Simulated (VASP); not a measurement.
Level of theory: PBEsol GGA, VASP's PBE PAW potentials (set 64) (plane waves; VASP).

Gaps are without spin-orbit coupling.

```
Quantity                                              Value
---------------------------------------------  ------------
volume per atom                                9.43 Å³/atom
band gap (over mesh and band path)                  3.32 eV
smallest direct gap (over mesh and band path)       3.34 eV
```

Which relaxed crystal gives these values?
A) CdS, F-43m (216)
B) Mg3ZnO4, Cmmm (65)
C) ZnCdSe2, P3m1 (156)
D) CsAu, Pm-3m (221)

B, Mg3ZnO4, Cmmm (65)
